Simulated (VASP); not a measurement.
# VASP 6.6.1 run: SiC

INCAR

```
GGA = PS
PREC = Accurate
EDIFF = 1E-7
LASPH = .TRUE.
ISIF = 2
ISMEAR = -1
ENCUT = 520
ISPIN = 2
MAGMOM = 1
SIGMA = 0.02
IBRION = -1
NSW = 0
LCHARG = .FALSE.
LREAL = .FALSE.
NELM = 97
NBANDS = 11
LWAVE = .FALSE.
```

KPOINTS

```
KPOINTS created by Atomic Simulation Environment
0
Gamma
8 8 8
0 0 0
```

POSCAR

```
Si C
 1.0000000000000000
    -0.0011000000000000    2.2288000000000001    2.1823000000000001
     2.0783000000000000    0.0339000000000000    2.1473000000000000
     2.1046000000000000    2.2201000000000000    0.0076000000000000
 Si  C
   1   1
Cartesian
  4.1322046300000004  2.2552574700000001  2.1347204500000001
  1.0626731899999999  1.1135545800000000  1.1323006700000000
```

The recommended PBE PAW datasets give the neutral cell 8 valence electrons.

Command

```
mpirun -np 1 vasp_std
```

Task: How does this run end, and what does it give?

Result: VASP stopped before the first electronic step.

Standard output (part)

```
POSCAR found type information on POSCAR SiC
 POSCAR found :  2 types and       2 ions
|     EEEEEEE  RRRRRR   RRRRRR   OOOOOOO  RRRRRR      ###     ###     ###     |
|     E        R     R  R     R  O     O  R     R     ###     ###     ###     |
|     E        R     R  R     R  O     O  R     R     ###     ###     ###     |
|     EEEEE    RRRRRR   RRRRRR   O     O  RRRRRR       #       #       #      |
|     E        R    R   R    R   O     O  R    R      ###     ###     ###     |
|     EEEEEEE  R     R  R     R  OOOOOOO  R     R     ###     ###     ###     |
|     ERROR: You have set 1 value(s) for MAGMOM; however for                  |
|     spin-polarized calculations (ISPIN=2), MAGMOM has to be a list of       |
|     NIONS values. NIONS=2 in your calculation.                              |
|       ---->  I REFUSE TO CONTINUE WITH THIS SICK JOB ... BYE!!! <----       |
```

The fault: too few starting moments.

The VASP run behind this (2 atoms in its input) lasted 0.9 s of wall time on one MPI rank of Intel Xeon Platinum 8488C. The host was shared, so the time is rough.
